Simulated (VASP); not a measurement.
InGaAs₂ (space group P-4m2): computed properties

Method: PBEsol GGA, VASP's PBE PAW potentials (set 64) (plane waves; VASP 6.6.1).

```json
{
 "space_group": "P-4m2 (115)",
 "cell": "a = b = 4.148 Å, c = 5.895 Å, α = β = γ = 90.00°",
 "volume_per_atom": "25.36 Å³/atom",
 "band gap (over mesh and band path)": "none (metal, semimetal or under 0.01 eV)",
 "hill_bulk_modulus": "61.8 GPa",
 "hill_shear_modulus": "31.4 GPa",
 "Poisson's ratio": "0.282",
 "density": "5.47 g/cm³",
 "optical Γ-point spectrum": "58 (×2), 190, 203, 218 (×2), 235, 238 (×2) cm⁻¹",
 "C11": "107 GPa",
 "C12": "30.6 GPa",
 "C13": "47.1 GPa",
 "C33": "92.4 GPa",
 "C44": "41.4 GPa",
 "C66": "21.1 GPa"
}
```

GaInAs2 is taken in the tetragonal space group P-4m2 (No. 115), Pearson symbol tP4. Lattice parameters: a = 4.1485 Å, b = 4.1485 Å, c = 5.8955 Å, α = 90.00°, β = 90.00°, γ = 90.00°. In on 1d is coordinated by 4 As at 2.614 Å (tetrahedral). Ga on 1b sees 4 As at 2.478 Å (tetrahedral). As on 2g is coordinated by 2 Ga at 2.478 Å and 2 In at 2.614 Å (tetrahedral). (Neighbours: up to the widest gap in distance over summed covalent radii, below 1.35, at either atom; cation-cation and far metal-metal contacts left out.)

The missing gap is PBEsol's result, not evidence of a real metal: semilocal functionals underestimate gaps and can close those of narrow-gap III–V semiconductors such as InGaAs. Unless said otherwise, spin-orbit coupling is left out, though it shifts the bands of the heavy elements here.

The structure comes from a computed database's InGaAs2 entry (P-4m2); how it stands against other phases isn't given here. It was relaxed first. Symmetry was kept, so distortions that lower it aren't found.
